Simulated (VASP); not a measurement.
Energy against volume of ZrN (rock salt). Method: r2SCAN meta-GGA, VASP's PBE PAW potentials (set 64) (plane waves; VASP 6.6.1). Settings: 520 eV cut-off, 14×14×14 Γ-centred mesh, first-order Methfessel-Paxton smearing of 0.10 eV, potentials Zr_sv N.

| V (Å³/atom) | E (eV/atom) |
|---|---|
| 11.341 | -17.87626 |
| 11.703 | -17.90727 |
| 12.065 | -17.91728 |
| 12.427 | -17.90939 |

**Question.** Fit these four points and predict the energy of the run at 12.789 Å³/atom.

**Answer.** A cubic in V^(−2/3), the third-order Birch-Murnaghan form, passes through the four points with V0 = 12.08 Å³/atom and B0 = 262 GPa, and gives -17.8862 eV/atom there. The run gave -17.8862 eV/atom, -0.0 meV/atom from the fit; all five points give B0 = 262 GPa.

The compound is ZrN in the rock salt structure. It was relaxed first.
